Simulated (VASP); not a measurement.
Calculation: PBE GGA, VASP's PBE PAW potentials (set 64) (plane waves; VASP).

A VASP calculation is set up with these files.

### KPOINTS
```
Automatic mesh
0
Gamma
8 8 8
0 0 0
```

### POSCAR
```
GaSb
1.0
  0.0000000000   2.7232531362   2.7232531362
  2.7232531362   0.0000000000   2.7232531362
  2.7232531362   2.7232531362   0.0000000000
Ga Sb
1 1
Cartesian
  0.0000000000   0.0000000000   0.0000000000
  1.3616265681   1.3616265681   1.3616265681
```

**INCAR**
```
SYSTEM = GaSb
PREC = Accurate
ENCUT = 500
EDIFF = 1E-6
NELM = 100
ALGO = Normal
LREAL = .FALSE.
LASPH = .TRUE.
ISMEAR = 0
SIGMA = 0.05
GGA = PE
LMAXMIX = 4
LWAVE = .FALSE.
LCHARG = .FALSE.
IBRION = 2
ISIF = 3
NSW = 40
EDIFFG = -0.02
PSTRESS = 450
```

POTCAR, in this order: Ga_d Sb (PBE.64 set). Program: vasp_std.

**Question.** Predict the energy per atom (σ→0), without the PV term.

**Answer.** 
- energy per atom (σ→0) = -2.730 eV/atom

### OSZICAR
```
...
DAV:   6    -0.549951537566E+01    0.91574E-01   -0.87390E-02  1121   0.605E+00    0.313E+00
DAV:   7    -0.545945580947E+01    0.40060E-01   -0.95747E-02   854   0.307E+00    0.498E-01
DAV:   8    -0.546028700912E+01   -0.83120E-03   -0.65581E-03   902   0.131E+00    0.221E-01
DAV:   9    -0.546060811737E+01   -0.32111E-03   -0.10952E-03   809   0.288E-01    0.976E-02
DAV:  10    -0.546056866110E+01    0.39456E-04   -0.44138E-05   882   0.590E-02    0.212E-02
DAV:  11    -0.546057822910E+01   -0.95680E-05   -0.23563E-05   844   0.331E-02    0.393E-03
DAV:  12    -0.546057852870E+01   -0.29959E-06   -0.60517E-07   657   0.116E-02
   1 F= 0.58841985E+01 E0= 0.58842306E+01  d E =0.588420E+01
```

The compound is GaSb in the zinc blende structure. It was relaxed first under an external pressure of 45 GPa. At this pressure zinc blende is no longer GaSb's stable phase; the cell's symmetry holds it there. F and E0 in the last line of OSZICAR include the PV term, so they are enthalpies.
